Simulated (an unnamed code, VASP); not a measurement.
# Te2W: VASP beside the unnamed code, part 2 of 2

Aim: how closely do two programs agree when they are given the same cell, functional and k mesh? The cell is taken from a series of runs on this material, whose earlier steps may have relaxed, scaled, displaced or heated it; both programs get it as it stands.

VASP 6.6.1 and the unnamed code.

So far: The structure; the unnamed code: zone-centre phonons, LDA.

## 3. VASP: zone-centre phonons, LDA

Level of this step: LDA, no spin polarisation; plane waves and PAW (W, Te) (VASP).

The same cell, functional (in two slightly different forms), mesh and smearing now go to VASP, with its own data sets.

Lines of VASP's logs that name or quote its potential files are left out.

INCAR reads:

```
SYSTEM = Te2W
PREC = Accurate
ENCUT = 600
EDIFF = 1E-08
NELM = 120
ISMEAR = 1
SIGMA = 0.2
LREAL = .FALSE.
ALGO = Normal
GGA = PW92
NBANDS = 15
LASPH = .TRUE.
LORBIT = 11
LWAVE = .FALSE.
LCHARG = .FALSE.
ISIF = 2
IBRION = 8
GGA_COMPAT = .FALSE.
NELMDL = -8
KPAR = 2
```

POSCAR reads:

```
Te2W
1.0
    3.4143858563      0.0000000000      0.0000000000
   -1.7071929282      2.9273754410      0.0000000000
    0.0000000000      0.0000000000     30.4240000000
W Te
1 2
Direct
    0.0000000000      0.0000000000      0.3286878780
    0.3344879780      0.6689759561      0.3899969020
    0.6655120220      0.3310240439      0.2673788540
```

KPOINTS reads:

```
Automatic mesh
0
Gamma
15 15 1
0 0 0
```

Potentials, in the order of the species: W and Te (LDA family, release 64).

Run with:

```bash
mpirun -np 2 vasp_std
```

Numbers of over 12 decimals in the logs are rounded to 6 here.

What it wrote:

```text
[banner, memory and clock lines left out]
running    2 mpi-ranks, on    1 nodes
 distrk:  each k-point on    1 cores,    2 groups
 distr:  one band on    1 cores,    1 groups

 POSCAR found type information on POSCAR W Te
 POSCAR found :  2 types and       3 ions
|                                                                             |
|               ----> ADVICE to this user running VASP <----                  |
|                                                                             |
|     You enforced a specific xc type in the INCAR file but a different       |
|     [... a line on the potential file left out ...]
|     I HOPE YOU KNOW WHAT YOU ARE DOING!                                     |
|                                                                             |

 LDA part: xc-table for (Slater(with rela. corr.)+PW92), standard interpolation
 POSCAR, INCAR and KPOINTS ok, starting setup
 FFT: planning ... GRIDC
 FFT: planning ... GRID_SOFT
 FFT: planning ... GRID
 WAVECAR not read
 entering main loop
       N       E                     dE             d eps       ncg     rms          rms(c)
DAV:   1     0.124773079142E+03    0.12477E+03   -0.57300E+03  1920   0.926E+02
DAV:   2    -0.774881667427E+01   -0.13252E+03   -0.12433E+03  3285   0.146E+02
DAV:   3    -0.216828485257E+02   -0.13934E+02   -0.13734E+02  2690   0.575E+01
DAV:   4    -0.220832606186E+02   -0.40041E+00   -0.39857E+00  2511   0.129E+01
DAV:   5    -0.220965689072E+02   -0.13308E-01   -0.13305E-01  3137   0.222E+00
DAV:   6    -0.220967010722E+02   -0.13217E-03   -0.13216E-03  2620   0.198E-01
DAV:   7    -0.220967061546E+02   -0.50823E-05   -0.50824E-05  3141   0.336E-02
DAV:   8    -0.220967062741E+02   -0.11952E-06   -0.11956E-06  2727   0.367E-03    0.204E+01
DAV:   9    -0.215791563969E+02    0.51755E+00   -0.12491E+00  2431   0.627E+00    0.930E+00
DAV:  10    -0.214885569111E+02    0.90599E-01   -0.11191E+00  2431   0.630E+00    0.332E+00
DAV:  11    -0.213822284455E+02    0.10633E+00   -0.25119E-01  2263   0.352E+00    0.996E-01
DAV:  12    -0.213812645596E+02    0.96389E-03   -0.54503E-02  2522   0.133E+00    0.645E-01
DAV:  13    -0.213797249820E+02    0.15396E-02   -0.61065E-03  2459   0.522E-01    0.182E-01
DAV:  14    -0.213797863569E+02   -0.61375E-04   -0.82117E-04  2466   0.183E-01    0.889E-02
[...]
DAV:  23    -0.213808145493E+02   -0.53637E-05   -0.28126E-07  2417   0.181E-03    0.232E-03
DAV:  24    -0.213808180784E+02   -0.35291E-05   -0.89319E-08  2386   0.119E-03    0.797E-04
DAV:  25    -0.213808191190E+02   -0.10406E-05   -0.16849E-08  2155   0.759E-04    0.658E-04
DAV:  26    -0.213808202716E+02   -0.11525E-05   -0.40119E-08  2197   0.928E-04    0.701E-04
DAV:  27    -0.213808206391E+02   -0.36758E-06   -0.46257E-09  1938   0.361E-04    0.324E-04
DAV:  28    -0.213808207306E+02   -0.91420E-07   -0.41248E-10  1947   0.177E-04    0.154E-04
DAV:  29    -0.213808207881E+02   -0.57498E-07   -0.92182E-10  1660   0.206E-04    0.108E-04
DAV:  30    -0.213808207928E+02   -0.47556E-08    0.60821E-10  1758   0.109E-04
   1 F= -.21380821E+02 E0= -.21382700E+02  d E =0.563695E-02
 Linear response reoptimize wavefunctions to high precision
DAV:   1    -0.213808208068E+02   -0.13957E-07    0.68140E-10  1668   0.495E-05
DAV:   2    -0.213808208068E+02   -0.24556E-10    0.80204E-10  1807   0.192E-05
 Linear response DOF=           6
 Linear response progress:
  Degree of freedom:   1/  6
       N       E                     dE             d eps       ncg     rms          rms(c)
RMM:   1    -0.119046159409E+00   -0.11905E+00   -0.96703E-02  3167   0.173E+00
RMM:   2    -0.116935342025E+00    0.21108E-02   -0.24754E-03  2947   0.257E-01    0.104E-01
RMM:   3    -0.116670615677E+00    0.26473E-03   -0.15944E-04  3094   0.686E-02    0.593E-02
RMM:   4    -0.116631329205E+00    0.39286E-04   -0.17487E-04  2997   0.756E-02    0.813E-03
RMM:   5    -0.116655388976E+00   -0.24060E-04   -0.22283E-06  3344   0.996E-03    0.289E-03
RMM:   6    -0.116662288513E+00   -0.68995E-05   -0.19281E-07  3372   0.241E-03    0.862E-04
RMM:   7    -0.116661963528E+00    0.32498E-06   -0.15034E-08  3372   0.842E-04    0.435E-04
RMM:   8    -0.116660437362E+00    0.15262E-05   -0.47874E-09  3470   0.289E-04    0.123E-04
RMM:   9    -0.116660134087E+00    0.30328E-06   -0.16676E-09  3525   0.929E-05    0.381E-05
RMM:  10    -0.116660196024E+00   -0.61937E-07   -0.51217E-09  3492   0.307E-05    0.817E-06
RMM:  11    -0.116660224236E+00   -0.28213E-07    0.32931E-10  3653   0.103E-05    0.235E-06
RMM:  12    -0.116660227449E+00   -0.32127E-08    0.77454E-10  3266   0.412E-06    0.148E-06
 first order change of Fermi-energy   0.41355E-03
 force on displaced ion       1 direction 1 :  -9.358   0.000   0.000
 Linear response progress:
  Degree of freedom:   2/  6
       N       E                     dE             d eps       ncg     rms          rms(c)
RMM:   1    -0.119204651680E+00   -0.11920E+00   -0.96780E-02  3180   0.173E+00
RMM:   2    -0.117103448864E+00    0.21012E-02   -0.24770E-03  2933   0.255E-01    0.105E-01
RMM:   3    -0.116819920467E+00    0.28353E-03   -0.16654E-04  3083   0.699E-02    0.597E-02
RMM:   4    -0.116768056923E+00    0.51864E-04   -0.18466E-04  3015   0.775E-02    0.832E-03
RMM:   5    -0.116793250752E+00   -0.25194E-04   -0.23062E-06  3335   0.102E-02    0.334E-03
RMM:   6    -0.116800423172E+00   -0.71724E-05   -0.43908E-07  3347   0.307E-03    0.133E-03
RMM:   7    -0.116801260924E+00   -0.83775E-06   -0.75252E-09  3385   0.117E-03    0.443E-04
RMM:   8    -0.116799513294E+00    0.17476E-05   -0.36625E-09  3499   0.351E-04    0.154E-04
RMM:   9    -0.116799082240E+00    0.43105E-06    0.13218E-09  3506   0.106E-04    0.518E-05
RMM:  10    -0.116799111736E+00   -0.29496E-07    0.11535E-08  3537   0.288E-05    0.278E-05
RMM:  11    -0.116799168546E+00   -0.56810E-07    0.56195E-09  3444   0.196E-05    0.365E-06
RMM:  12    -0.116799178434E+00   -0.98878E-08    0.63727E-09  3643   0.568E-06    0.199E-06
 first order change of Fermi-energy   0.19299E-02
 force on displaced ion       1 direction 2 :   0.000  -9.571  -0.106
 Linear response progress:
  Degree of freedom:   3/  6
       N       E                     dE             d eps       ncg     rms          rms(c)
RMM:   1    -0.164257265852E+00   -0.16426E+00   -0.13211E-01  3535   0.189E+00
RMM:   2    -0.155083069432E+00    0.91742E-02   -0.51647E-03  2970   0.402E-01    0.179E-01
RMM:   3    -0.154731243673E+00    0.35183E-03   -0.45950E-04  3226   0.112E-01    0.981E-02
RMM:   4    -0.154802323469E+00   -0.71080E-04   -0.21287E-04  3187   0.777E-02    0.329E-02
RMM:   5    -0.154874750464E+00   -0.72427E-04   -0.36692E-05  3279   0.286E-02    0.149E-02
RMM:   6    -0.154936640465E+00   -0.61890E-04   -0.27427E-06  3256   0.112E-02    0.380E-03
RMM:   7    -0.154932695569E+00    0.39449E-05   -0.17745E-07  3364   0.297E-03    0.943E-04
RMM:   8    -0.154932866191E+00   -0.17062E-06    0.20755E-08  3432   0.756E-04    0.406E-04
RMM:   9    -0.154932560327E+00    0.30586E-06   -0.25800E-08  3383   0.372E-04    0.167E-04
RMM:  10    -0.154932275840E+00    0.28449E-06   -0.11528E-08  3448   0.197E-04    0.571E-05
RMM:  11    -0.154932407234E+00   -0.13139E-06    0.18626E-09  3518   0.944E-05    0.302E-05
RMM:  12    -0.154932465025E+00   -0.57791E-07    0.19303E-08  3515   0.982E-05    0.154E-05
RMM:  13    -0.154932466789E+00   -0.17635E-08    0.30205E-08  3564   0.649E-05    0.656E-06
 first order change of Fermi-energy  -0.16827E-02
 force on displaced ion       1 direction 3 :   0.000  -0.106 -18.493
 Linear response progress:
  Degree of freedom:   4/  6
       N       E                     dE             d eps       ncg     rms          rms(c)
RMM:   1    -0.374112442740E-01   -0.37411E-01    0.13997E-02  8044   0.103E+00
RMM:   2    -0.368601094903E-01    0.55113E-03   -0.13987E-03  5598   0.250E-01    0.684E-02
RMM:   3    -0.368628929035E-01   -0.27834E-05   -0.78737E-05  5615   0.546E-02    0.396E-02
RMM:   4    -0.368657080006E-01   -0.28151E-05   -0.14362E-05  5759   0.212E-02    0.133E-02
RMM:   5    -0.368660387598E-01   -0.33076E-06   -0.15635E-06  6003   0.683E-03    0.241E-03
RMM:   6    -0.368569833696E-01    0.90554E-05   -0.24561E-07  5849   0.316E-03    0.544E-04
RMM:   7    -0.368567894962E-01    0.19387E-06    0.22248E-08  6267   0.590E-04    0.484E-04
RMM:   8    -0.368566525075E-01    0.13699E-06    0.38139E-09  6142   0.208E-04    0.208E-04
RMM:   9    -0.368565561564E-01    0.96351E-07    0.17281E-08  6191   0.797E-05    0.334E-05
RMM:  10    -0.368565268773E-01    0.29279E-07    0.17807E-08  6386   0.241E-05    0.135E-05
RMM:  11    -0.368565147368E-01    0.12141E-07   -0.63056E-10  6264   0.823E-06    0.469E-06
RMM:  12    -0.368565101030E-01    0.46338E-08   -0.25534E-09  5831   0.398E-06    0.766E-07
 first order change of Fermi-energy  -0.55033E-03
 force on displaced ion       2 direction 1 :  -5.633   0.003  -0.001
 Linear response progress:
  Degree of freedom:   5/  6
       N       E                     dE             d eps       ncg     rms          rms(c)
RMM:   1    -0.371875224527E-01   -0.37188E-01    0.12497E-02  4517   0.102E+00
RMM:   2    -0.365629760493E-01    0.62455E-03   -0.13855E-03  3154   0.248E-01    0.677E-02
RMM:   3    -0.365658513338E-01   -0.28753E-05   -0.75146E-05  3169   0.541E-02    0.391E-02
RMM:   4    -0.365677466505E-01   -0.18953E-05   -0.12432E-05  3255   0.209E-02    0.134E-02
RMM:   5    -0.365681238212E-01   -0.37717E-06   -0.11719E-06  3375   0.723E-03    0.282E-03
RMM:   6    -0.365635925647E-01    0.45313E-05   -0.51926E-07  3347   0.309E-03    0.156E-03
RMM:   7    -0.365592416498E-01    0.43509E-05   -0.38290E-08  3363   0.141E-03    0.470E-04
RMM:   8    -0.365589951245E-01    0.24653E-06    0.81516E-09  3572   0.292E-04    0.278E-04
RMM:   9    -0.365588972965E-01    0.97828E-07   -0.38730E-09  3522   0.906E-05    0.619E-05
RMM:  10    -0.365588748851E-01    0.22411E-07    0.22346E-09  3586   0.269E-05    0.275E-05
RMM:  11    -0.365588555049E-01    0.19380E-07    0.16473E-09  3547   0.117E-05    0.732E-06
RMM:  12    -0.365588506928E-01    0.48121E-08   -0.37363E-09  3444   0.503E-06    0.216E-06
 first order change of Fermi-energy  -0.14362E-01
 force on displaced ion       2 direction 2 :   0.000  -5.705  -0.053
 Linear response progress:
  Degree of freedom:   6/  6
       N       E                     dE             d eps       ncg     rms          rms(c)
RMM:   1    -0.926471552382E-01   -0.92647E-01    0.57574E-02  4581   0.120E+00
RMM:   2    -0.916066637595E-01    0.10405E-02   -0.29199E-03  3094   0.335E-01    0.210E-01
RMM:   3    -0.914322644809E-01    0.17440E-03   -0.71484E-04  3173   0.143E-01    0.180E-01
RMM:   4    -0.913984841966E-01    0.33780E-04   -0.27818E-04  3186   0.728E-02    0.850E-02
RMM:   5    -0.913618980056E-01    0.36586E-04   -0.88629E-05  3225   0.505E-02    0.164E-02
RMM:   6    -0.913566674559E-01    0.52305E-05   -0.35924E-06  3413   0.112E-02    0.774E-03
RMM:   7    -0.913528138360E-01    0.38536E-05   -0.15237E-06  3272   0.636E-03    0.311E-03
RMM:   8    -0.913539206249E-01   -0.11068E-05   -0.15731E-07  3417   0.147E-03    0.199E-03
RMM:   9    -0.913558152637E-01   -0.18946E-05   -0.19088E-08  3337   0.967E-04    0.794E-04
RMM:  10    -0.913575381805E-01   -0.17229E-05   -0.87402E-09  3391   0.439E-04    0.270E-04
RMM:  11    -0.913592868756E-01   -0.17487E-05   -0.17128E-08  3343   0.397E-04    0.125E-04
RMM:  12    -0.913601259913E-01   -0.83912E-06   -0.12258E-07  3581   0.231E-04    0.636E-05
RMM:  13    -0.913614606571E-01   -0.13347E-05   -0.11748E-07  3553   0.343E-04    0.733E-05
RMM:  14    -0.913614605046E-01    0.15257E-09   -0.61798E-08  3749   0.172E-04    0.562E-05
 first order change of Fermi-energy  -0.29780E+00
 force on displaced ion       2 direction 3 :   0.000  -0.057 -11.640
 Linear response finished
```

Hardware: 2 MPI ranks of Intel Xeon 6975P-C (Granite Rapids), shared host.

OUTCAR, selected parts (step 3):

```text
ion  position               nearest neighbor table
   1  0.000  0.000  0.329-   3 2.70   2 2.70   3 2.71   2 2.71   3 2.71   2 2.71
   2  0.334  0.669  0.390-   1 2.70   1 2.71   1 2.71
   3  0.666  0.331  0.267-   1 2.70   1 2.71   1 2.71

  LATTYP: Found a base centered orthorhombic cell.
 ALAT       =     3.4143858563
 B/A-ratio  =     1.7147302995
 C/A-ratio  =     8.9105336305

 Subroutine GETGRP returns: Found  4 space group operations
 (whereof  2 operations were pure point group operations)

The static configuration has the point symmetry C_1h.
 The point group associated with its full space group is C_2h.

 Found     64 irreducible k-points:

   k-points           NKPTS =     64   k-points in BZ     NKDIM =     64   number of bands    NBANDS=     15

   dimension x,y,z NGX =    28 NGY =   28 NGZ =  250
   dimension x,y,z NGXF=    56 NGYF=   56 NGZF=  500

   ENCUT  =  600.0 eV  44.10 Ry    6.64 a.u.   6.82  6.77 60.76*2*pi/ulx,y,z

   NELECT =      18.0000    total number of electrons

 k-points in reciprocal lattice and weights: Automatic mesh
   0.00000000  0.00000000  0.00000000       0.004
   0.06666667  0.00000000  0.00000000       0.018
   0.13333333 -0.00000000  0.00000000       0.018
   0.20000000 -0.00000000  0.00000000       0.018
   0.26666667 -0.00000000  0.00000000       0.018
   0.33333333  0.00000000  0.00000000       0.018
   0.40000000 -0.00000000  0.00000000       0.018
   0.46666667 -0.00000000  0.00000000       0.018
   0.00000000  0.06666667  0.00000000       0.009
[...]
0.00000000  0.46666667  0.00000000       0.009
   0.06666667  0.46666667  0.00000000       0.009

 average (electrostatic) potential at core
       1 -47.7364       2 -96.9715       3 -96.9715

  Total       -0.1409636      0.5904237     -0.0851025     -0.0000000     -0.0038329      0.0000000
  in kB       -0.7426943      3.1107638     -0.4483795     -0.0000000     -0.0201945      0.0000000
  external PRESSURE =       0.6398967 kB  Pullay stress =       0.0000000 kB

  energy-cutoff  :      600.00
  volume of cell :      304.09
      direct lattice vectors                 reciprocal lattice vectors
     3.414385856  0.000000000  0.000000000     0.292878439  0.170801460  0.000000000
    -1.707192928  2.927375441  0.000000000     0.000000000  0.341602920  0.000000000
     0.000000000  0.000000000 30.424000000     0.000000000  0.000000000  0.032868788

 POSITION                                       TOTAL-FORCE (eV/Angst)
 -----------------------------------------------------------------------------------
      0.00000      0.00000     10.00000         0.000000      0.000000      0.000000
     -0.00000      1.95834     11.86527         0.000000     -0.001009     -0.021348
      1.70719      0.96903      8.13473        -0.000000      0.001009      0.021348
 -----------------------------------------------------------------------------------
    total drift:                               -0.000000     -0.000001     -0.000003

 Eigenvectors and eigenvalues of the dynamical matrix
 ----------------------------------------------------

   1 f  =    6.504149 THz    40.866771 2PiTHz  216.955047 cm-1    26.898985 meV
             X         Y         Z           dx          dy          dz
      0.000000  0.000000 10.000000     0.000000   -0.008852   -0.762281
     -0.000000  1.958344 11.865266    -0.000000    0.005109    0.457601
      1.707193  0.969032  8.134734    -0.000000    0.005109    0.457601

   2 f  =    5.183841 THz    32.571036 2PiTHz  172.914337 cm-1    21.438636 meV
             X         Y         Z           dx          dy          dz
      0.000000  0.000000 10.000000    -0.000000    0.000000    0.000000
     -0.000000  1.958344 11.865266    -0.000000    0.005913    0.707082
      1.707193  0.969032  8.134734     0.000000   -0.005913   -0.707082

   3 f  =    4.677834 THz    29.391697 2PiTHz  156.035744 cm-1    19.345958 meV
             X         Y         Z           dx          dy          dz
      0.000000  0.000000 10.000000    -0.000000    0.762438   -0.008671
     -0.000000  1.958344 11.865266     0.000000   -0.457470    0.005260
      1.707193  0.969032  8.134734     0.000000   -0.457470    0.005260

   4 f  =    4.625989 THz    29.065949 2PiTHz  154.306399 cm-1    19.131547 meV
             X         Y         Z           dx          dy          dz
      0.000000  0.000000 10.000000    -0.762423   -0.000000    0.000000
     -0.000000  1.958344 11.865266     0.457554    0.000000   -0.000000
      1.707193  0.969032  8.134734     0.457554    0.000000   -0.000000

   5 f  =    3.562371 THz    22.383037 2PiTHz  118.827903 cm-1    14.732776 meV
             X         Y         Z           dx          dy          dz
      0.000000  0.000000 10.000000     0.000000   -0.000000    0.000000
     -0.000000  1.958344 11.865266    -0.000000    0.707082   -0.005913
      1.707193  0.969032  8.134734     0.000000   -0.707082    0.005913

   6 f  =    3.551958 THz    22.317612 2PiTHz  118.480576 cm-1    14.689713 meV
             X         Y         Z           dx          dy          dz
      0.000000  0.000000 10.000000     0.000000    0.000000   -0.000000
     -0.000000  1.958344 11.865266     0.707107    0.000000   -0.000000
      1.707193  0.969032  8.134734    -0.707107   -0.000000    0.000000

   7 f/i=    0.000157 THz     0.000987 2PiTHz    0.005237 cm-1     0.000649 meV
             X         Y         Z           dx          dy          dz
      0.000000  0.000000 10.000000     0.647079    0.000000    0.000000
     -0.000000  1.958344 11.865266     0.539114    0.000000    0.000000
      1.707193  0.969032  8.134734     0.539114    0.000000    0.000000

   8 f/i=    0.000509 THz     0.003201 2PiTHz    0.016993 cm-1     0.002107 meV
             X         Y         Z           dx          dy          dz
      0.000000  0.000000 10.000000     0.000000   -0.229841   -0.604900
     -0.000000  1.958344 11.865266     0.000000   -0.191593   -0.503911
      1.707193  0.969032  8.134734     0.000000   -0.191593   -0.503911

   9 f/i=    0.001663 THz     0.010446 2PiTHz    0.055455 cm-1     0.006876 meV
             X         Y         Z           dx          dy          dz
      0.000000  0.000000 10.000000     0.000000    0.604800   -0.230106
     -0.000000  1.958344 11.865266     0.000000    0.503972   -0.191434
      1.707193  0.969032  8.134734     0.000000    0.503972   -0.191434

 ELASTIC MODULI CONTR FROM IONIC RELAXATION (kBar)
 Direction    XX          YY          ZZ          XY          YZ          ZX
 --------------------------------------------------------------------------------
 XX        -126.2720    -68.5259   -224.6160      0.0000     78.2249     -0.0000
 YY         -68.5259   -124.5472   -222.1847      0.0000    -81.1136      0.0000
 ZZ        -224.6160   -222.1847   -514.6851      0.0000     -2.7051      0.0000
 XY           0.0000      0.0000      0.0000    -27.0553      0.0000     74.2146
 YZ          78.2249    -81.1136     -2.7051      0.0000   -223.2365      0.0000
 ZX          -0.0000      0.0000      0.0000     74.2146      0.0000   -203.5760
 --------------------------------------------------------------------------------
```

## 4. Differences

Known differences besides the potentials themselves: the unnamed code cuts the interaction across the vacuum, VASP repeats the sheet without a dipole correction; the data sets hold 46 valence electrons in the unnamed code (on its PAW soft_1 files) and 18 in VASP; the cutoff is 420 eV in the unnamed code and 600 eV in VASP; VASP's log shows a relativistic correction to its local exchange, the unnamed code's none. Total energies have different zeros and are not compared.

Both answers:

| quantity | unnamed code | VASP | difference |
| --- | --- | --- | --- |
| optical mode 1 (cm⁻¹) | 118.6 | 118.5 | +0.13 % |
| optical mode 2 (cm⁻¹) | 119.0 | 118.8 | +0.15 % |
| optical mode 3 (cm⁻¹) | 155.1 | 154.3 | +0.49 % |
| optical mode 4 (cm⁻¹) | 156.8 | 156.0 | +0.50 % |
| optical mode 5 (cm⁻¹) | 171.6 | 172.9 | -0.74 % |
| optical mode 6 (cm⁻¹) | 217.8 | 217.0 | +0.41 % |

Modes are paired by rising frequency, not by their patterns, so a pair may set unlike modes beside each other; they are those without the splitting of longitudinal modes. Where the cell holds vacuum, a pressure given here is an average over it and none of the material.

## 5. Results

- r.m.s. difference of the optical zone-centre modes, each program's sorted by frequency (zone-centre phonons, LDA): 0.78 cm⁻¹
- difference in optical mode 5 (zone-centre phonons, LDA): -0.7 %

What this shows: The r.m.s. difference of the optical zone-centre modes, each program's sorted by frequency is 0.78 cm⁻¹ (zone-centre phonons, LDA). The data sets hold unlike numbers of valence electrons (46 in the unnamed code and 18 in VASP), so part of the differences may come from the potentials. Among the rows given in per cent, the largest difference of the zone-centre phonons, LDA pair is in optical mode 5, -0.7 %. How closely two codes agree says nothing of how well the functional describes the real material.

[Lines on the potential files, build, host, timing and source positions are cut from VASP's logs without a mark.]

[Logs are printed without paths, hosts, clocks, repeated set-up lines and the standing remarks that a program may print on its own settings, such as how far it seeks lower states.]

[Hosts, paths, dates, database ids (printed as entryN), source tags and the programs' standing remarks are cut or masked in the printed files.]

[VASP runs that did not converge can be left out without a line of their own.]
